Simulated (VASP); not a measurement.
# CsCuCl2 (alpha-NaFeO2 type (invented)) (R-3m) in VASP: single point with PBE

Aim: the single point of CsCuCl2 (alpha-NaFeO2 type (invented)) with PBE.

All numbers are computed with VASP 6.6.1; they aren't measurements. Logs are shortened: lines on timing, memory, paths and dates and some standing lists are left out, and cuts for length are marked.

## Step 1: The cell of the first run

The structure is trigonal, space group R-3m (No. 166). The conventional cell has a = 4.129 Å, b = 4.129 Å, c = 21.705 Å, α = 90.00°, β = 90.00°, γ = 120.00°. Within 4.4 Å of Cs (site symmetry -3m) lie 6 Cl at 3.37 Å and 6 Cs at 4.13 Å and 6 Cu at 4.33 Å. Cu (site symmetry -3m) has 6 Cl at 2.69 Å within 3.5 Å. Within 3.5 Å of Cl (site symmetry 3m) lie 3 Cu at 2.69 Å and 3 Cs at 3.37 Å and 3 Cl at 3.44 Å.

## Step 2: Single point, PBE

INCAR

```
PREC = Accurate
ENCUT = 520
EDIFF = 1E-6
ISMEAR = 0
SIGMA = 0.02
LREAL = False
LASPH = True
NELM = 60
ALGO = Normal
ISIF = 2
LWAVE = False
LCHARG = False
GGA = PE
NBANDS = 25
```

KPOINTS

```
Automatic mesh
0
Gamma
  9 9 9
```

POSCAR

```
CsCuCl2
1.0
    2.0645965032      1.1919953469      7.2349603670
   -2.0645965032      1.1919953469      7.2349603670
    0.0000000000     -2.3839906938      7.2349603670
Cs Cu Cl
1 1 2
Direct
    0.0000000000      0.0000000000      0.0000000000
    0.5000000000      0.5000000000      0.5000000000
    0.2237176863      0.2237176863      0.2237176863
    0.7762823137      0.7762823137      0.7762823137
```

Potentials or basis: VASP PAW PBE potentials, release 64 (Cs_sv, Cu, Cl).

Run with:

```console
$ cat potpaw_PBE.64/Cs_sv/POTCAR potpaw_PBE.64/Cu/POTCAR potpaw_PBE.64/Cl/POTCAR > POTCAR
$ mpirun -np 1 vasp_std > vasp.out
```

OUTCAR:

```text
PREC = Accurate
   ENCUT = 520
   EDIFF = 1E-6
   ISMEAR = 0
   LREAL = False
   LASPH = True
   NELM = 60
   ISIF = 2
   GGA = PE

 ion  position               nearest neighbor table
   1  0.000  0.000  0.000-
   2  0.500  0.500  0.500-   3 2.69   3 2.69   4 2.69   4 2.69   3 2.69   4 2.69
   3  0.224  0.224  0.224-   2 2.69   2 2.69   2 2.69
   4  0.776  0.776  0.776-   2 2.69   2 2.69   2 2.69

  LATTYP: Found a trigonal (rhomboedric) cell.
 ALAT       =     7.6176153185
 COS(alpha) =     0.8530863003

  Lattice vectors:

 A1 = (   2.0645965032,   1.1919953469,   7.2349603670)
 A2 = (  -2.0645965032,   1.1919953469,   7.2349603670)
 A3 = (   0.0000000000,  -2.3839906938,   7.2349603670)

Analysis of symmetry for initial positions (statically):
=====================================================================
 Subroutine PRICEL returns:
 Original cell was already a primitive cell.

 Routine SETGRP: Setting up the symmetry group for a
 trigonal (rhombohedral) supercell.

 Subroutine GETGRP returns: Found 12 space group operations
 (whereof 12 operations were pure point group operations)
 out of a pool of 12 trial point group operations.

The static configuration has the point symmetry D_3d.

Analysis of symmetry for dynamics (positions and initial velocities):
=====================================================================
 Subroutine PRICEL returns:
 Original cell was already a primitive cell.

 Routine SETGRP: Setting up the symmetry group for a
 trigonal (rhombohedral) supercell.

 Subroutine GETGRP returns: Found 12 space group operations
 (whereof 12 operations were pure point group operations)
 out of a pool of 12 trial point group operations.

The dynamic configuration has the point symmetry D_3d.

 Subroutine INISYM returns: Found 12 space group operations
 (whereof 12 operations are pure point group operations),
 and found     1 'primitive' translations

----------------------------------------------------------------------------------------

                                     Primitive cell

  volume of cell :     106.8310

  direct lattice vectors                    reciprocal lattice vectors
     2.064596503  1.191995347  7.234960367     0.242178072  0.139821575  0.046072586
    -2.064596503  1.191995347  7.234960367    -0.242178072  0.139821575  0.046072586
     0.000000000 -2.383990694  7.234960367     0.000000000 -0.279643150  0.046072586

  length of vectors
     7.617615318  7.617615318  7.617615318     0.283413081  0.283413081  0.283413081

  position of ions in fractional coordinates (direct lattice)
     0.000000000  0.000000000  0.000000000
     0.500000000  0.500000000  0.500000000
     0.223717686  0.223717686  0.223717686
     0.776282314  0.776282314  0.776282314

  ion indices of the primitive-cell ions
   primitive index   ion index
                 1           1
                 2           2
                 3           3
                 4           4

----------------------------------------------------------------------------------------

 KPOINTS: Automatic mesh

Automatic generation of k-mesh.
 Grid dimensions read from file:
 generate k-points for:    9    9    9

 Generating k-lattice:

  Cartesian coordinates                     Fractional coordinates (reciprocal lattice)
     0.026908675  0.015535731  0.005119176     0.111111111 -0.000000000 -0.000000000
    -0.026908675  0.015535731  0.005119176    -0.000000000  0.111111111 -0.000000000
     0.000000000 -0.031071461  0.005119176    -0.000000000 -0.000000000  0.111111111

  Length of vectors
     0.031490342  0.031490342  0.031490342

  Shift w.r.t. Gamma in fractional coordinates (k-lattice)
     0.000000000  0.000000000  0.000000000

 Subroutine IBZKPT returns following result:
 ===========================================

 Found     85 irreducible k-points:

 Following reciprocal coordinates:
            Coordinates               Weight
  0.000000  0.000000  0.000000      1.000000
  0.111111  0.000000  0.000000      6.000000
  0.222222  0.000000  0.000000      6.000000
  0.333333  0.000000  0.000000      6.000000
  0.444444  0.000000  0.000000      6.000000
  0.111111  0.111111  0.000000      6.000000
[... 16 lines left out ...]
 -0.333333  0.333333  0.000000      6.000000
  0.444444  0.444444  0.000000      6.000000
 [... further k-points ...]
   k-points           NKPTS =     85   k-points in BZ     NKDIM =     85   number of bands    NBANDS=     25
   number of dos      NEDOS =    301   number of ions     NIONS =      4
   total plane-waves  NPLWV = 216000
   dimension x,y,z NGX =    60 NGY =   60 NGZ =   60
   dimension x,y,z NGXF=   120 NGYF=  120 NGZF=  120
   ions per type =               1   1   2
   NGX,Y,Z   is equivalent  to a cutoff of  13.09, 13.09, 13.09 a.u.
   NGXF,Y,Z  is equivalent  to a cutoff of  26.19, 26.19, 26.19 a.u.
 SYSTEM =  unknown system
   PREC   = accura    normal or accurate (medium, high low for compatibility)
   ISTART =      0    job   : 0-new  1-cont  2-samecut
   ICHARG =      2    charge: 1-file 2-atom 10-const
   ISPIN  =      1    spin polarized calculation?
   LNONCOLLINEAR =      F non collinear calculations
   LSORBIT =      F    spin-orbit coupling
   LASPH  =      T    aspherical Exc in radial PAW
   ENCUT  =  520.0 eV  38.22 Ry    6.18 a.u.  14.16 14.16 14.16*2*pi/ulx,y,z
   NELM   =     60;   NELMIN=  2; NELMDL= -5     # of ELM steps
   EDIFF  = 0.1E-05   stopping-criterion for ELM
   LREAL  =      F    real-space projection
   EDIFFG = 0.1E-04   stopping-criterion for IOM
   NSW    =      0    number of steps for IOM
   IBRION =     -1    ionic relax: 0-MD 1-quasi-New 2-CG
   NFREE  =      0    steps in history (QN), initial steepest desc. (CG)
   ISIF   =      2    stress and relaxation
   ISYM   =      2    0-nonsym 1-usesym 2-fastsym
   POTIM  = 0.5000    time-step for ionic-motion
   TEBEG  =    0.0;   TEEND  =   0.0 temperature during run
   PSTRESS=    0.0 pullay stress
   NELECT =      34.0000    total number of electrons
   NUPDOWN=      -1.0000    fix difference up-down
   EMIN   =  10.00;   EMAX   =-10.00  energy-range for DOS
   EFERMI =   0.00;   METHOD = LEGACY
   ISMEAR =     0;   SIGMA  =   0.02  broadening in eV -4-tet -1-fermi 0-gaus
   EFERMI_NEDOS =   21; number of points for ismear=-14 and -15
   IALGO  =     38    algorithm
   IMIX   =      4    mixing-type and parameters
     AMIX     =   0.40;   BMIX     =  1.00
     AMIX_MAG =   1.60;   BMIX_MAG =  1.00
  volume/ion in A,a.u.               =      26.71       180.23
  Fermi-wavevector in a.u.,A,eV,Ry     =   1.117726  2.112196 16.997919  1.249312
  Thomas-Fermi vector in A             =   2.254351
   LORBIT       =      0    0 simple, 1 ext, 2 COOP (PROOUT), +10 PAW based schemes
   GGA     = PE    functional components
   LHFCALC =     F    Hartree Fock is set to
   AEXX    =    0.0000 exact exchange contribution
   IVDW    =     0    specifies the selected vdW correction
   LEPSILON=     F    determine dielectric tensor
   LRPA    =     F    only Hartree local field effects (RPA)
 non-spin polarized calculation
 Gauss-broadening in eV      SIGMA  =   0.02
  energy-cutoff  :      520.00
  volume of cell :      106.83
 maximum number of plane-waves:      2931
 NGX is ok and might be reduce to    60
   NGX = 29   NGY = 29   NGZ = 29

 number of electron      33.9999996 magnetization

 Free energy of the ion-electron system (eV)
  ---------------------------------------------------
  ext. energy  EPLUGINS =         0.00000000
  ---------------------------------------------------
  free energy    TOTEN  =       -12.05719439 eV

  energy without entropy =      -12.05719439  energy(sigma->0) =      -12.05719439

 E-fermi :   3.2004     XC(G=0):  -8.8552

 val. band max:        3.0438589767   @ k =   0.4444   0.4444   0.4444
 cond. band min:       4.2854671383   @ k =   0.0000   0.0000   0.0000
 fundamental gap:      1.2416081616
 Fermi energy:         3.2004303802

 k-point     1 :       0.0000    0.0000    0.0000
  band No.  band energies     occupation
      1     -19.1774      2.00000
      2     -12.5101      2.00000
      3     -12.0759      2.00000
      4      -5.8047      2.00000
      5      -5.5116      2.00000
      6      -5.5116      2.00000
[... 17 lines left out ...]
     24       9.7757      0.00000
     25       9.8030      0.00000

 k-point     2 :       0.1111    0.0000    0.0000
  band No.  band energies     occupation
      1     -19.1600      2.00000
      2     -12.4849      2.00000
      3     -12.0664      2.00000
      4      -5.8118      2.00000
      5      -5.6737      2.00000
      6      -5.5480      2.00000
[... 17 lines left out ...]
     24       9.6423      0.00000
     25       9.7278      0.00000

 k-point     3 :       0.2222    0.0000    0.0000
  band No.  band energies     occupation
      1     -19.1154      2.00000
      2     -12.4141      2.00000
      3     -12.0500      2.00000
      4      -6.0445      2.00000
      5      -5.8211      2.00000
      6      -5.6375      2.00000
[... 17 lines left out ...]
     24       9.4912      0.00000
     25       9.5826      0.00000

 k-point     4 :       0.3333    0.0000    0.0000
  band No.  band energies     occupation
      1     -19.0637      2.00000
      2     -12.3141      2.00000
      3     -12.0516      2.00000
      4      -6.4046      2.00000
      5      -5.8344      2.00000
      6      -5.7351      2.00000
[... 17 lines left out ...]
     24       9.9358      0.00000
     25      10.0718      0.00000

 k-point     5 :       0.4444    0.0000    0.0000
  band No.  band energies     occupation
      1     -19.0292      2.00000
      2     -12.2183      2.00000
      3     -12.0838      2.00000
      4      -6.6167      2.00000
      5      -5.8433      2.00000
      6      -5.7967      2.00000
[... 17 lines left out ...]
     24      10.4010      0.00000
     25      11.1452      0.00000

 k-point     6 :       0.1111    0.1111    0.0000
  band No.  band energies     occupation
      1     -19.1600      2.00000
      2     -12.4888      2.00000
      3     -12.0620      2.00000
      4      -5.8126      2.00000
      5      -5.6749      2.00000
      6      -5.5482      2.00000
[... 17 lines left out ...]
     24       9.3517      0.00000
     25       9.5509      0.00000
[... 393 lines left out ...]
 k-point    21 :       0.4444    0.3333    0.0000
  band No.  band energies     occupation
      1     -19.0373      2.00000
      2     -12.2720      2.00000
      3     -12.0434      2.00000
      4      -6.5298      2.00000
      5      -5.8679      2.00000
      6      -5.8046      2.00000
[... 17 lines left out ...]
     24      10.2271      0.00000
     25      10.5657      0.00000

 k-point    22 :      -0.4444    0.3333    0.0000
  band No.  band energies     occupation
      1     -19.0141      2.00000
      2     -12.1949      2.00000
      3     -12.0768      2.00000
      4      -6.5099      2.00000
      5      -6.1124      2.00000
      6      -5.8034      2.00000
[... 17 lines left out ...]
     24      10.2005      0.00000
     25      10.9113      0.00000

 k-point    23 :      -0.3333    0.3333    0.0000
  band No.  band energies     occupation
      1     -19.0049      2.00000
      2     -12.1268      2.00000
      3     -12.1268      2.00000
      4      -6.3577      2.00000
      5      -6.3536      2.00000
      6      -5.8112      2.00000
[... 17 lines left out ...]
     24      10.5339      0.00000
     25      10.7178      0.00000

 k-point    24 :       0.4444    0.4444    0.0000
  band No.  band energies     occupation
      1     -19.0291      2.00000
      2     -12.2499      2.00000
      3     -12.0512      2.00000
      4      -6.6413      2.00000
      5      -5.8013      2.00000
      6      -5.7989      2.00000
[... 17 lines left out ...]
     24      10.7764      0.00000
     25      10.9000      0.00000

 [... further k-points ...]
[... 5 lines left out ...]
  --------------------------------------------------------------------------------------
  -------------------------------------------------------------------------------------
  Total        0.1653505      0.1653505      0.1511761     -0.0000000     -0.0000000      0.0000000
  in kB        2.4798130      2.4798130      2.2672355     -0.0000000     -0.0000000      0.0000000
  external PRESSURE =       2.4089539 kB  Pullay stress =       0.0000000 kB

 VOLUME and BASIS-vectors are now :
 -----------------------------------------------------------------------------
  energy-cutoff  :      520.00
  volume of cell :      106.83
      direct lattice vectors                 reciprocal lattice vectors
     2.064596503  1.191995347  7.234960367     0.242178072  0.139821575  0.046072586
    -2.064596503  1.191995347  7.234960367    -0.242178072  0.139821575  0.046072586
     0.000000000 -2.383990694  7.234960367     0.000000000 -0.279643150  0.046072586

 POSITION                                       TOTAL-FORCE (eV/Angst)
 -----------------------------------------------------------------------------------
      0.00000      0.00000      0.00000         0.000000      0.000000     -0.000000
      0.00000      0.00000     10.85244        -0.000000      0.000000     -0.000000
      0.00000      0.00000      4.85577         0.000000      0.000000     -0.007383
      0.00000      0.00000     16.84912         0.000000     -0.000000      0.007383
 -----------------------------------------------------------------------------------
    total drift:                                0.000000      0.000000      0.000000

  FREE ENERGIE OF THE ION-ELECTRON SYSTEM (eV)
  ---------------------------------------------------
  free  energy   TOTEN  =       -12.0571943937 eV

  energy  without entropy=      -12.0571943937  energy(sigma->0) =      -12.05719439
```

Run time: 12 min. Hardware: 1 thread of AMD EPYC 7R13 (Zen 3), shared host; peak memory 0.59 GiB.

What came out:

| Property | Result |
| --- | --- |
| Free energy | -12.0572 eV |
| Pressure | 0.2 GPa |
| Largest force | 0.007 eV/Å |
| Band gap on the k mesh | 1.24 eV (least direct gap 1.29 eV) |

Forces on the atoms (eV/Å):
```
Cs   0.000  0.000  0.000
Cu   0.000  0.000  0.000
Cl   0.000  0.000 -0.007
Cl   0.000  0.000  0.007
```

Caveat: spin-orbit coupling is left out, which moves the levels of the heavy elements. A k mesh can miss the band edges.
